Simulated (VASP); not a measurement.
Given:

```
CELL_PARAMETERS angstrom
      0.00000     2.71981     2.71981
      2.71981     0.00000     2.71981
      2.71981     2.71981     0.00000
ATOMIC_POSITIONS crystal
  Si 0.00000 0.00000 0.00000
  Si 0.25000 0.25000 0.25000
```

These are r2SCAN meta-GGA, VASP's PBE PAW potentials (set 64) (plane waves; VASP) values and carry that method's errors. Numerical set-up: 480 eV cut-off, 8×8×8 Γ-centred mesh, Gaussian smearing of 0.050 eV, potentials Si.

Energy and stress use the plane-wave basis of the starting cell.

Q: The ions, cell shape and volume at an external pressure of 30.0 GPa are relaxed. Which structure does the run end with?

A: 
```
CELL_PARAMETERS angstrom
      0.00000     2.54191     2.54191
      2.54191     0.00000     2.54191
      2.54191     2.54191     0.00000
ATOMIC_POSITIONS crystal
  Si 0.00000 0.00000 0.00000
  Si 0.25000 0.25000 0.25000
```
Space group Fd-3m (227), at a tolerance of 0.03 Å.

Q: How do energy and volume change from the first to the last step?

A: The energy (σ→0) changes by +291.8 meV/atom and the volume by -18.4 %, in 5 ionic steps.

The compound is Si in the diamond structure. This run relaxes it under an external pressure of 30 GPa, where diamond-structure silicon is no longer the stable phase: real silicon turns into denser, metallic phases at lower pressure. The result is the compressed diamond structure, not silicon's ground state at this pressure. Symmetry was kept, so distortions that lower it aren't found.
